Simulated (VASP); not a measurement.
# Hf2Sb (P4/mmm) in VASP: reference runs

How does Hf2Sb come out in PBE? The cell is run as given.

Program: VASP 6.6.1. These are calculated values, not measurements. Logs are shortened: lines on timing, memory, paths and dates and some standing lists are left out, and cuts for length are marked.

### Step 1. Starting point

The structure is tetragonal, space group P4/mmm (No. 123). Conventional cell: a = 4.645 Å, b = 4.645 Å, c = 3.063 Å, α = 90.00°, β = 90.00°, γ = 90.00°. Hf (site symmetry mmm) has 4 Sb at 2.78 Å and 2 Hf at 3.06 Å as nearest neighbours. Sb (site symmetry 4/mmm) is surrounded by 8 Hf at 2.78 Å and 2 Sb at 3.06 Å.

The cell was built by a generator and needn't be a form met in nature.

### Step 2. Single point, PBE

INCAR

```
SYSTEM = Hf2Sb
  ALGO = Normal
  EDIFF = 1E-7
  ENCUT = 520
  GGA = PE
  ISIF = 2
  ISMEAR = -1
  LASPH = .TRUE.
  LCHARG = .TRUE.
  LELF = .TRUE.
  LREAL = .FALSE.
  LVHAR = .TRUE.
  LWAVE = .FALSE.
  NBANDS = 20
  NELM = 60
  PREC = Accurate
  SIGMA = 0.05
```

KPOINTS

```
k-points
0
G
  6 6 9
  0 0 0
```

POSCAR

```
Hf2Sb
1.0
    4.6447011200      0.0000000000      0.0000000000
    0.0000000000      4.6447011200      0.0000000000
    0.0000000000      0.0000000000      3.0627375600
Hf Sb
2 1
Direct
    0.5000000000      0.0000000000      0.5000000000
    0.0000000000      0.5000000000      0.5000000000
    0.0000000000      0.0000000000      0.0000000000
```

Potentials or basis: VASP PAW PBE potentials, release 64 (Hf_pv, Sb).

Command:

```sh
cat potpaw_PBE.64/Hf_pv/POTCAR potpaw_PBE.64/Sb/POTCAR > POTCAR
mpirun -np 1 vasp_std > vasp.out
```

OUTCAR:

```text
SYSTEM = Hf2Sb
   EDIFF = 1E-7
   ENCUT = 520
   GGA = PE
   ISIF = 2
   ISMEAR = -1
   LASPH = .TRUE.
   LREAL = .FALSE.
   NELM = 60
   PREC = Accurate

 ion  position               nearest neighbor table
   1  0.500  0.000  0.500-   3 2.78   3 2.78   3 2.78   3 2.78   2 3.28   2 3.28   2 3.28   2 3.28

   2  0.000  0.500  0.500-   3 2.78   3 2.78   3 2.78   3 2.78   1 3.28   1 3.28   1 3.28   1 3.28

   3  0.000  0.000  0.000-   1 2.78   2 2.78   1 2.78   2 2.78   2 2.78   2 2.78   1 2.78   1 2.78

  LATTYP: Found a simple tetragonal cell.
 ALAT       =     4.6447011200
 C/A-ratio  =     0.6594046594

  Lattice vectors:

 A1 = (   4.6447011200,   0.0000000000,   0.0000000000)
 A2 = (   0.0000000000,   4.6447011200,   0.0000000000)
 A3 = (   0.0000000000,   0.0000000000,   3.0627375600)

Analysis of symmetry for initial positions (statically):
=====================================================================
 Subroutine PRICEL returns:
 Original cell was already a primitive cell.

 Routine SETGRP: Setting up the symmetry group for a
 simple tetragonal supercell.

 Subroutine GETGRP returns: Found 16 space group operations
 (whereof 16 operations were pure point group operations)
 out of a pool of 16 trial point group operations.

The static configuration has the point symmetry D_4h.

Analysis of symmetry for dynamics (positions and initial velocities):
=====================================================================
 Subroutine PRICEL returns:
 Original cell was already a primitive cell.

 Routine SETGRP: Setting up the symmetry group for a
 simple tetragonal supercell.

 Subroutine GETGRP returns: Found 16 space group operations
 (whereof 16 operations were pure point group operations)
 out of a pool of 16 trial point group operations.

The dynamic configuration has the point symmetry D_4h.

 Subroutine INISYM returns: Found 16 space group operations
 (whereof 16 operations are pure point group operations),
 and found     1 'primitive' translations

----------------------------------------------------------------------------------------

                                     Primitive cell

  volume of cell :      66.0732

  direct lattice vectors                    reciprocal lattice vectors
     4.644701120  0.000000000  0.000000000     0.215299106  0.000000000  0.000000000
     0.000000000  4.644701120  0.000000000     0.000000000  0.215299106  0.000000000
     0.000000000  0.000000000  3.062737560     0.000000000  0.000000000  0.326505285

  length of vectors
     4.644701120  4.644701120  3.062737560     0.215299106  0.215299106  0.326505285

  position of ions in fractional coordinates (direct lattice)
     0.500000000  0.000000000  0.500000000
     0.000000000  0.500000000  0.500000000
     0.000000000  0.000000000  0.000000000

  ion indices of the primitive-cell ions
   primitive index   ion index
                 1           1
                 2           2
                 3           3

----------------------------------------------------------------------------------------

 KPOINTS: k-points

Automatic generation of k-mesh.
 Grid dimensions read from file:
 generate k-points for:    6    6    9

 Generating k-lattice:

  Cartesian coordinates                     Fractional coordinates (reciprocal lattice)
     0.035883184  0.000000000  0.000000000     0.166666667  0.000000000  0.000000000
     0.000000000  0.035883184  0.000000000     0.000000000  0.166666667  0.000000000
     0.000000000  0.000000000  0.036278365     0.000000000  0.000000000  0.111111111

  Length of vectors
     0.035883184  0.035883184  0.036278365

  Shift w.r.t. Gamma in fractional coordinates (k-lattice)
     0.000000000  0.000000000  0.000000000

 Subroutine IBZKPT returns following result:
 ===========================================

 Found     50 irreducible k-points:

 Following reciprocal coordinates:
            Coordinates               Weight
  0.000000  0.000000  0.000000      1.000000
  0.166667  0.000000  0.000000      4.000000
  0.333333  0.000000  0.000000      4.000000
  0.500000  0.000000  0.000000      2.000000
  0.166667  0.166667  0.000000      4.000000
  0.333333  0.166667  0.000000      8.000000
[... 16 lines left out ...]
  0.333333  0.000000  0.222222      8.000000
  0.500000  0.000000  0.222222      4.000000
 [... further k-points ...]
   k-points           NKPTS =     50   k-points in BZ     NKDIM =     50   number of bands    NBANDS=     20
   number of dos      NEDOS =    301   number of ions     NIONS =      3
   total plane-waves  NPLWV =  31104
   dimension x,y,z NGX =    36 NGY =   36 NGZ =   24
   dimension x,y,z NGXF=    72 NGYF=   72 NGZF=   48
   ions per type =               2   1
   NGX,Y,Z   is equivalent  to a cutoff of  12.89, 12.89, 13.03 a.u.
   NGXF,Y,Z  is equivalent  to a cutoff of  25.77, 25.77, 26.05 a.u.
 SYSTEM =  Hf2Sb
   PREC   = accura    normal or accurate (medium, high low for compatibility)
   ISTART =      0    job   : 0-new  1-cont  2-samecut
   ICHARG =      2    charge: 1-file 2-atom 10-const
   ISPIN  =      1    spin polarized calculation?
   LNONCOLLINEAR =      F non collinear calculations
   LSORBIT =      F    spin-orbit coupling
   LASPH  =      T    aspherical Exc in radial PAW
   ENCUT  =  520.0 eV  38.22 Ry    6.18 a.u.   8.64  8.64  5.69*2*pi/ulx,y,z
   NELM   =     60;   NELMIN=  2; NELMDL= -5     # of ELM steps
   EDIFF  = 0.1E-06   stopping-criterion for ELM
   LREAL  =      F    real-space projection
   EDIFFG = 0.1E-05   stopping-criterion for IOM
   NSW    =      0    number of steps for IOM
   IBRION =     -1    ionic relax: 0-MD 1-quasi-New 2-CG
   NFREE  =      0    steps in history (QN), initial steepest desc. (CG)
   ISIF   =      2    stress and relaxation
   ISYM   =      2    0-nonsym 1-usesym 2-fastsym
   POTIM  = 0.5000    time-step for ionic-motion
   TEBEG  =    0.0;   TEEND  =   0.0 temperature during run
   PSTRESS=    0.0 pullay stress
   NELECT =      25.0000    total number of electrons
   NUPDOWN=      -1.0000    fix difference up-down
   EMIN   =  10.00;   EMAX   =-10.00  energy-range for DOS
   EFERMI =   0.00;   METHOD = LEGACY
   ISMEAR =    -1;   SIGMA  =   0.05  broadening in eV -4-tet -1-fermi 0-gaus
   EFERMI_NEDOS =   21; number of points for ismear=-14 and -15
   IALGO  =     38    algorithm
   IMIX   =      4    mixing-type and parameters
     AMIX     =   0.40;   BMIX     =  1.00
     AMIX_MAG =   1.60;   BMIX_MAG =  1.00
  volume/ion in A,a.u.               =      22.02       148.63
  Fermi-wavevector in a.u.,A,eV,Ry     =   1.184076  2.237580 19.075870  1.402037
  Thomas-Fermi vector in A             =   2.320298
   LORBIT       =      0    0 simple, 1 ext, 2 COOP (PROOUT), +10 PAW based schemes
   GGA     = PE    functional components
[... 5 lines left out ...]
 non-spin polarized calculation
  energy-cutoff  :      520.00
  volume of cell :       66.07
 maximum number of plane-waves:      1827
 NGX is ok and might be reduce to    36
   NGX = 17   NGY = 17   NGZ = 11

 number of electron      25.0000003 magnetization

 Free energy of the ion-electron system (eV)
  ---------------------------------------------------
  ext. energy  EPLUGINS =         0.00000000
  ---------------------------------------------------
  free energy    TOTEN  =       -22.45009265 eV

  energy without entropy =      -22.43269867  energy(sigma->0) =      -22.44139566

 E-fermi :   6.9827     XC(G=0): -11.0863

 val. band max:        6.9753631811   @ k =   0.5000   0.0000   0.3333
 cond. band min:       7.0152172564   @ k =   0.5000   0.1667   0.0000
 fundamental gap:      0.0398540753
 Fermi energy:         6.9827270978

 k-point     1 :       0.0000    0.0000    0.0000
  band No.  band energies     occupation
      1     -23.9368      2.00000
      2     -23.9368      2.00000
      3     -23.5583      2.00000
      4     -23.5583      2.00000
      5     -23.4201      2.00000
      6     -23.3651      2.00000
[... 12 lines left out ...]
     19      11.5862      0.00000
     20      12.6031      0.00000

 k-point     2 :       0.1667    0.0000    0.0000
  band No.  band energies     occupation
      1     -23.9266      2.00000
      2     -23.9222      2.00000
      3     -23.5758      2.00000
      4     -23.5734      2.00000
      5     -23.4157      2.00000
      6     -23.3680      2.00000
[... 12 lines left out ...]
     19      11.8755      0.00000
     20      12.1681      0.00000

 k-point     3 :       0.3333    0.0000    0.0000
  band No.  band energies     occupation
      1     -23.9025      2.00000
      2     -23.8886      2.00000
      3     -23.6145      2.00000
      4     -23.6081      2.00000
      5     -23.4043      2.00000
      6     -23.3764      2.00000
[... 12 lines left out ...]
     19      11.1596      0.00000
     20      11.4847      0.00000

 k-point     4 :       0.5000    0.0000    0.0000
  band No.  band energies     occupation
      1     -23.8877      2.00000
      2     -23.8681      2.00000
      3     -23.6366      2.00000
      4     -23.6291      2.00000
      5     -23.3925      2.00000
      6     -23.3868      2.00000
[... 12 lines left out ...]
     19      10.9845      0.00000
     20      11.3291      0.00000

 k-point     5 :       0.1667    0.1667    0.0000
  band No.  band energies     occupation
      1     -23.9688      2.00000
      2     -23.8606      2.00000
      3     -23.6320      2.00000
      4     -23.5430      2.00000
      5     -23.4118      2.00000
      6     -23.3704      2.00000
[... 12 lines left out ...]
     19      11.9610      0.00000
     20      12.0572      0.00000
[... 353 lines left out ...]
      6     -23.5331      2.00000
[... 12 lines left out ...]
     19      10.6027      0.00000
     20      12.7310      0.00000

 k-point    22 :       0.1667    0.0000    0.2222
  band No.  band energies     occupation
      1     -23.8857      2.00000
      2     -23.8802      2.00000
      3     -23.6850      2.00000
      4     -23.6146      2.00000
      5     -23.5502      2.00000
      6     -23.5480      2.00000
[... 12 lines left out ...]
     19      10.7916      0.00000
     20      12.8463      0.00000

 k-point    23 :       0.3333    0.0000    0.2222
  band No.  band energies     occupation
      1     -23.8652      2.00000
      2     -23.8470      2.00000
      3     -23.6697      2.00000
      4     -23.6282      2.00000
      5     -23.5874      2.00000
      6     -23.5825      2.00000
[... 12 lines left out ...]
     19      11.0773      0.00000
     20      12.9087      0.00000

 k-point    24 :       0.5000    0.0000    0.2222
  band No.  band energies     occupation
      1     -23.8525      2.00000
      2     -23.8266      2.00000
      3     -23.6493      2.00000
      4     -23.6483      2.00000
      5     -23.6078      2.00000
      6     -23.6036      2.00000
[... 12 lines left out ...]
     19      11.9469      0.00000
     20      13.1065      0.00000

 [... further k-points ...]

------------------------ aborting loop because EDIFF is reached ----------------------------------------

  FORCE on cell =-STRESS in cart. coord.  units (eV):
  Direction    XX          YY          ZZ          XY          YZ          ZX
  --------------------------------------------------------------------------------------
  -------------------------------------------------------------------------------------
  Total        5.5529865      5.5529865     12.8101420      0.0000000     -0.0000000      0.0000000
  in kB      134.6517089    134.6517089    310.6269950      0.0000000     -0.0000000      0.0000000
  external PRESSURE =     193.3101376 kB  Pullay stress =       0.0000000 kB

 VOLUME and BASIS-vectors are now :
 -----------------------------------------------------------------------------
  energy-cutoff  :      520.00
  volume of cell :       66.07
      direct lattice vectors                 reciprocal lattice vectors
     4.644701120  0.000000000  0.000000000     0.215299106  0.000000000  0.000000000
     0.000000000  4.644701120  0.000000000     0.000000000  0.215299106  0.000000000
     0.000000000  0.000000000  3.062737560     0.000000000  0.000000000  0.326505285

 POSITION                                       TOTAL-FORCE (eV/Angst)
 -----------------------------------------------------------------------------------
      2.32235      0.00000      1.53137         0.000000      0.000000      0.000000
      0.00000      2.32235      1.53137         0.000000      0.000000      0.000000
      0.00000      0.00000      0.00000         0.000000      0.000000      0.000000
 -----------------------------------------------------------------------------------
    total drift:                                0.000000      0.000000      0.000000

  FREE ENERGIE OF THE ION-ELECTRON SYSTEM (eV)
  ---------------------------------------------------
  free  energy   TOTEN  =       -22.4500926519 eV

  energy  without entropy=      -22.4326986741  energy(sigma->0) =      -22.44139566
```

Wall time 32 s (1 thread of Intel Xeon 6975P-C (Granite Rapids), shared host); peak memory 0.21 GiB.

Results:

```
Free energy            : -22.4501 eV
Pressure               : 19.3 GPa
Band gap on the k mesh : none (metal or under the smearing width)
```

Stress tensor (GPa, compression positive):
```
13.47  0.00  0.00
 0.00 13.47  0.00
 0.00  0.00 31.06
```

Caveat: so large a pressure means that the cell lies far from this level's equilibrium, or that cutoff or potentials fall short.
